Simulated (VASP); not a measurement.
# CdC2 (I4/mmm) in VASP: further runs

The runs below take CdC2 through single point, relaxation of cell and atoms, with LDA.

All numbers are computed with VASP 6.6.1; they aren't measurements. Logs are shortened: lines on timing, memory, paths and dates and some standing lists are left out, and cuts for length are marked.

**1. The crystal as given**

Symmetry: I4/mmm, No. 139, tetragonal system. The conventional cell has a = 3.697 Å, b = 3.697 Å, c = 5.444 Å, α = 90.00°, β = 90.00°, γ = 90.00°. Cd (site symmetry 4/mmm) has 2 C at 2.10 Å as nearest neighbours. C (site symmetry 4mm) is surrounded by 1 C at 1.24 Å.

The cell comes from a database or a generator and needn't be the stable form of this composition.

**2. Single point, LDA**

Input file INCAR:

```
SYSTEM = CdC2
PREC = Accurate
ENCUT = 520
EDIFF = 1E-7
ISMEAR = 0
SIGMA = 0.01
LREAL = .FALSE.
LASPH = .TRUE.
NELM = 100
ALGO = Fast
ISIF = 2
LWAVE = .FALSE.
LCHARG = .FALSE.
NBANDS = 17
```

Input file KPOINTS:

```
Automatic mesh
0
G
  8 8 8
  0 0 0
```

Input file POSCAR:

```
CdC2
1.0
   -1.8486682683      1.8486682683      2.7217581310
    1.8486682683     -1.8486682683      2.7217581310
    1.8486682683      1.8486682683     -2.7217581310
Cd C
1 2
Direct
    0.0000000000      0.0000000000      0.0000000000
    0.6138098629      0.6138098629      0.0000000000
    0.3861901371      0.3861901371      0.0000000000
```

Potentials or basis: VASP PAW LDA potentials, release 64 (Cd, C).

Run with:

```console
$ cat potpaw_LDA.64/Cd/POTCAR potpaw_LDA.64/C/POTCAR > POTCAR
$ mpirun -np 1 vasp_std > vasp.out
```

OUTCAR:

```text
SYSTEM = CdC2
   PREC = Accurate
   ENCUT = 520
   EDIFF = 1E-7
   ISMEAR = 0
   LREAL = .FALSE.
   LASPH = .TRUE.
   NELM = 100
   ISIF = 2

 ion  position               nearest neighbor table
   1  0.000  0.000  0.000-   2 2.10   3 2.10   2 2.69   3 2.69   2 2.69   2 2.69   2 2.69   3 2.69
                             3 2.69   3 2.69
   2  0.614  0.614  0.000-   3 1.24   1 2.10   1 2.69   1 2.69   1 2.69   1 2.69
   3  0.386  0.386  0.000-   2 1.24   1 2.10   1 2.69   1 2.69   1 2.69   1 2.69

  LATTYP: Found a body centered tetragonal cell.
 ALAT       =     3.6973365366
 C/A-ratio  =     1.4722804397

  Lattice vectors:

 A1 = (  -1.8486682683,   1.8486682683,   2.7217581310)
 A2 = (   1.8486682683,  -1.8486682683,   2.7217581310)
 A3 = (   1.8486682683,   1.8486682683,  -2.7217581310)

Analysis of symmetry for initial positions (statically):
=====================================================================
 Subroutine PRICEL returns:
 Original cell was already a primitive cell.

 Routine SETGRP: Setting up the symmetry group for a
 body centered tetragonal supercell.

 Subroutine GETGRP returns: Found 16 space group operations
 (whereof 16 operations were pure point group operations)
 out of a pool of 16 trial point group operations.

The static configuration has the point symmetry D_4h.

Analysis of symmetry for dynamics (positions and initial velocities):
=====================================================================
 Subroutine PRICEL returns:
 Original cell was already a primitive cell.

 Routine SETGRP: Setting up the symmetry group for a
 body centered tetragonal supercell.

 Subroutine GETGRP returns: Found 16 space group operations
 (whereof 16 operations were pure point group operations)
 out of a pool of 16 trial point group operations.

The dynamic configuration has the point symmetry D_4h.

 Subroutine INISYM returns: Found 16 space group operations
 (whereof 16 operations are pure point group operations),
 and found     1 'primitive' translations

----------------------------------------------------------------------------------------

                                     Primitive cell

  volume of cell :      37.2072

  direct lattice vectors                    reciprocal lattice vectors
    -1.848668268  1.848668268  2.721758131     0.000000000  0.270464966  0.183704788
[... 88 lines left out ...]
   EDIFF  = 0.1E-06   stopping-criterion for ELM
   LREAL  =      F    real-space projection
   EDIFFG = 0.1E-05   stopping-criterion for IOM
   NSW    =      0    number of steps for IOM
   IBRION =     -1    ionic relax: 0-MD 1-quasi-New 2-CG
   NFREE  =      0    steps in history (QN), initial steepest desc. (CG)
   ISIF   =      2    stress and relaxation
   ISYM   =      2    0-nonsym 1-usesym 2-fastsym
   POTIM  = 0.5000    time-step for ionic-motion
   TEBEG  =    0.0;   TEEND  =   0.0 temperature during run
   PSTRESS=    0.0 pullay stress
   NELECT =      20.0000    total number of electrons
   NUPDOWN=      -1.0000    fix difference up-down
   EMIN   =  10.00;   EMAX   =-10.00  energy-range for DOS
   EFERMI =   0.00;   METHOD = LEGACY
   ISMEAR =     0;   SIGMA  =   0.01  broadening in eV -4-tet -1-fermi 0-gaus
   EFERMI_NEDOS =   21; number of points for ismear=-14 and -15
   IALGO  =     68    algorithm
   IMIX   =      4    mixing-type and parameters
     AMIX     =   0.40;   BMIX     =  1.00
     AMIX_MAG =   1.60;   BMIX_MAG =  1.00
  volume/ion in A,a.u.               =      12.40        83.70
  Fermi-wavevector in a.u.,A,eV,Ry     =   1.331095  2.515405 24.106986  1.771813
  Thomas-Fermi vector in A             =   2.460132
   LORBIT       =      0    0 simple, 1 ext, 2 COOP (PROOUT), +10 PAW based schemes
   GGA     = CA    functional components
   LHFCALC =     F    Hartree Fock is set to
   AEXX    =    0.0000 exact exchange contribution
   IVDW    =     0    specifies the selected vdW correction
   LEPSILON=     F    determine dielectric tensor
   LRPA    =     F    only Hartree local field effects (RPA)
 non-spin polarized calculation
 RMM-DIIS sequential band-by-band and
 Gauss-broadening in eV      SIGMA  =   0.01
  energy-cutoff  :      520.00
  volume of cell :       37.21
 maximum number of plane-waves:      1014
   NGX = 13   NGY = 13   NGZ = 13

 number of electron      19.9999996 magnetization

 Free energy of the ion-electron system (eV)
  ---------------------------------------------------
  ext. energy  EPLUGINS =         0.00000000
  ---------------------------------------------------
  free energy    TOTEN  =       -17.97114664 eV

  energy without entropy =      -17.97114664  energy(sigma->0) =      -17.97114664

 E-fermi :   3.0627     XC(G=0): -11.4915

 val. band max:        3.0007468888   @ k =  -0.2500   0.3750   0.2500
 cond. band min:       5.3926081326   @ k =   0.5000   0.5000  -0.0000
 fundamental gap:      2.3918612437
 Fermi energy:         3.0626724096

 k-point     1 :       0.0000    0.0000    0.0000
  band No.  band energies     occupation
      1     -11.9621      2.00000
      2      -5.9798      2.00000
      3      -5.0585      2.00000
      4      -5.0585      2.00000
      5      -4.8956      2.00000
      6      -4.7769      2.00000
[... 457 lines left out ...]
      4      -5.1828      2.00000
      5      -4.6320      2.00000
      6      -4.5922      2.00000
[... 9 lines left out ...]
     16      16.8854      0.00000
     17      17.9930      0.00000

 [... further k-points ...]

------------------------ aborting loop because EDIFF is reached ----------------------------------------

  FORCE on cell =-STRESS in cart. coord.  units (eV):
  Direction    XX          YY          ZZ          XY          YZ          ZX
  --------------------------------------------------------------------------------------
  -------------------------------------------------------------------------------------
  Total        2.9161301      2.9161301      3.4842481      0.0000000      0.0000000      0.0000000
  in kB      125.5711835    125.5711835    150.0348546      0.0000000      0.0000000      0.0000000
  external PRESSURE =     133.7257405 kB  Pullay stress =       0.0000000 kB

 VOLUME and BASIS-vectors are now :
 -----------------------------------------------------------------------------
  energy-cutoff  :      520.00
  volume of cell :       37.21
      direct lattice vectors                 reciprocal lattice vectors
    -1.848668268  1.848668268  2.721758131     0.000000000  0.270464966  0.183704788
     1.848668268 -1.848668268  2.721758131     0.270464966  0.000000000  0.183704788
     1.848668268  1.848668268 -2.721758131     0.270464966  0.270464966  0.000000000

 POSITION                                       TOTAL-FORCE (eV/Angst)
 -----------------------------------------------------------------------------------
      0.00000      0.00000      0.00000         0.000000      0.000000     -0.000000
      0.00000      0.00000      3.34128        -0.000000     -0.000000     -0.020191
      0.00000      0.00000      2.10223         0.000000      0.000000      0.020191
 -----------------------------------------------------------------------------------
    total drift:                                0.000000     -0.000000     -0.000000

  FREE ENERGIE OF THE ION-ELECTRON SYSTEM (eV)
  ---------------------------------------------------
  free  energy   TOTEN  =       -17.9711466388 eV

  energy  without entropy=      -17.9711466388  energy(sigma->0) =      -17.97114664
```

OSZICAR:

```text
N       E                     dE             d eps       ncg     rms          rms(c)
DAV:   1     0.113120375612E+03    0.11312E+03   -0.10975E+04  2062   0.115E+03
DAV:   2    -0.167307581102E+02   -0.12985E+03   -0.12247E+03  2375   0.278E+02
DAV:   3    -0.213988566810E+02   -0.46681E+01   -0.46469E+01  2269   0.558E+01
DAV:   4    -0.214270981688E+02   -0.28241E-01   -0.28232E-01  2415   0.472E+00
DAV:   5    -0.214272835680E+02   -0.18540E-03   -0.18539E-03  2338   0.361E-01    0.134E+01
RMM:   6    -0.182228682185E+02    0.32044E+01   -0.36987E+00  2059   0.117E+01    0.107E+01
RMM:   7    -0.179855292833E+02    0.23734E+00   -0.88584E-01  2143   0.655E+00    0.345E+00
RMM:   8    -0.179739779902E+02    0.11551E-01   -0.48554E-02  2218   0.190E+00    0.200E+00
RMM:   9    -0.179713983118E+02    0.25797E-02   -0.95672E-03  2224   0.858E-01    0.272E-01
RMM:  10    -0.179711573744E+02    0.24094E-03   -0.22713E-03  2268   0.439E-01    0.155E-01
RMM:  11    -0.179711502021E+02    0.71723E-05   -0.27202E-04  2255   0.134E-01    0.428E-02
RMM:  12    -0.179711458085E+02    0.43936E-05   -0.54802E-05  2319   0.580E-02    0.148E-02
RMM:  13    -0.179711465244E+02   -0.71594E-06   -0.84886E-06  2305   0.221E-02    0.326E-03
RMM:  14    -0.179711466145E+02   -0.90064E-07   -0.14784E-06  2122   0.889E-03    0.230E-03
RMM:  15    -0.179711466388E+02   -0.24333E-07   -0.29728E-07  1723   0.411E-03
   1 F= -.17971147E+02 E0= -.17971147E+02  d E =-.195456E-20
```

Run time: 36 s. Hardware: 1 thread of Intel Xeon Platinum 8259CL at 2.50GHz (Skylake/Cascade Lake), shared host; peak memory 0.16 GiB.

Results:

- Free energy: -17.9711 eV
- Pressure: 13.4 GPa
- Largest force: 0.020 eV/Å
- Band gap on the k mesh: 2.39 eV, indirect (least direct gap 3.24 eV)

Forces in eV/Å, atoms in the order of the input:
```
Cd   0.000  0.000  0.000
C    0.000  0.000 -0.020
C    0.000  0.000  0.020
```

Levels at points of the mesh, in eV from the valence-band top:
```tsv
k point	band 7	band 8	band 9	band 10	band 11	band 12	band 13	band 14
(0.00, 0.00, 0.00)	-4.80	-3.64	-2.19	-2.19	4.08	4.08	7.15	10.47
(0.50, 0.00, 0.00)	-6.00	-3.72	-1.65	-1.23	3.05	3.73	6.37	6.54
(0.50, 0.50, 0.00)	-5.79	-5.41	-3.16	-3.13	2.39	6.14	6.75	8.73
(0.50, 0.50, 0.50)	-7.59	-3.93	-3.93	-1.61	3.10	6.64	6.64	7.02
```

Caveat: the standard files for N, O and F lose accuracy on very short bonds.

(Part 1 of 2 ends here.)
